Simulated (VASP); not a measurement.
All values below come from PBEsol GGA, VASP's PBE PAW potentials (set 64) (plane waves; VASP 6.6.1). For the first row: Run with 400 eV cut-off, 7×7×7 Γ-centred mesh, tetrahedra with Blöchl corrections, potentials Mg Sb.

| system | energy (eV/atom) |
|---|---|
| Mg$_{5}$Sb (space group P-62m) | -2.2560 |
| Mg (hcp) | -1.7234 |
| Sb (a7) | -4.5604 |

The references are the elements' solids at the same level; no temperature or zero-point terms are added.    Spin-orbit coupling is left out.

**Question.** What is the formation energy per atom of Mg$_{5}$Sb?

**Answer.** The references average (5×(-1.7234) + 1×(-4.5604))/6 = -2.1962 eV, so the formation energy is -2.2560 − (-2.1962) = -0.060 eV/atom.
